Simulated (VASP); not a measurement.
OSZICAR of a VASP run on TiO₂ (space group Pbca):

### OSZICAR
```
       N       E                     dE             d eps       ncg     rms          rms(c)
DAV:   1     0.287326267456E+04    0.28733E+04   -0.80891E+04  1840   0.166E+03
DAV:   2     0.361103919831E+03   -0.25122E+04   -0.23948E+04  1848   0.560E+02
DAV:   3    -0.229330364165E+03   -0.59043E+03   -0.57584E+03  2200   0.243E+02
DAV:   4    -0.276790439806E+03   -0.47460E+02   -0.47340E+02  2552   0.759E+01
DAV:   5    -0.280336223200E+03   -0.35458E+01   -0.35445E+01  2936   0.160E+01    0.603E+01
DAV:   6    -0.208625667362E+03    0.71711E+02   -0.41887E+02  2560   0.993E+01    0.225E+01
DAV:   7    -0.208463604208E+03    0.16206E+00   -0.50124E+01  2576   0.249E+01    0.129E+01
DAV:   8    -0.208441793208E+03    0.21811E-01   -0.10835E+01  2490   0.153E+01    0.653E+00
DAV:   9    -0.208195365520E+03    0.24643E+00   -0.62245E+00  2541   0.116E+01    0.339E+00
DAV:  10    -0.208113437646E+03    0.81928E-01   -0.12007E+00  2618   0.416E+00    0.741E-01
DAV:  11    -0.208106590009E+03    0.68476E-02   -0.88254E-02  2541   0.114E+00    0.165E-01
DAV:  12    -0.208107291181E+03   -0.70117E-03   -0.44434E-03  2572   0.289E-01    0.172E-01
DAV:  13    -0.208106678011E+03    0.61317E-03   -0.30724E-03  2754   0.189E-01    0.469E-02
DAV:  14    -0.208106705325E+03   -0.27314E-04   -0.34104E-04  2784   0.849E-02    0.432E-02
DAV:  15    -0.208106686523E+03    0.18803E-04   -0.11358E-04  2656   0.451E-02    0.149E-02
DAV:  16    -0.208106685511E+03    0.10114E-05   -0.24554E-05  2264   0.179E-02    0.806E-03
DAV:  17    -0.208106687536E+03   -0.20251E-05   -0.39709E-06  1696   0.761E-03    0.487E-03
DAV:  18    -0.208106687493E+03    0.43470E-07   -0.18107E-06  1312   0.732E-03
   1 F= -.20810669E+03 E0= -.20810669E+03  d E =-.859270-125
```

Task: Which electronic solver shows in the log?

Result: It is blocked Davidson (ALGO = Normal, or the opening steps of other solvers). The INCAR had ALGO = Normal.

Task: Can the final energy be trusted as converged?

Result: The calculation finished and met its thresholds. It stopped with EDIFF = 1E-6, NELM = 100 (PBEsol GGA + U (Dudarev), plane waves, VASP's PBE PAW potentials (set 64)).

The structure comes from a computed database's entry for brookite TiO2, with the cell scaled. It was not relaxed at this level and is stretched here (pressure about −14 GPa), so the energy is not that of the equilibrium crystal. The run is one of a series of settings (LDAU = .TRUE., LDAUJ = 0 0, LDAUL = 2 -1, LDAUTYPE = 2, LDAUU = 3.0 0 against the base run), some of them coarse on purpose.
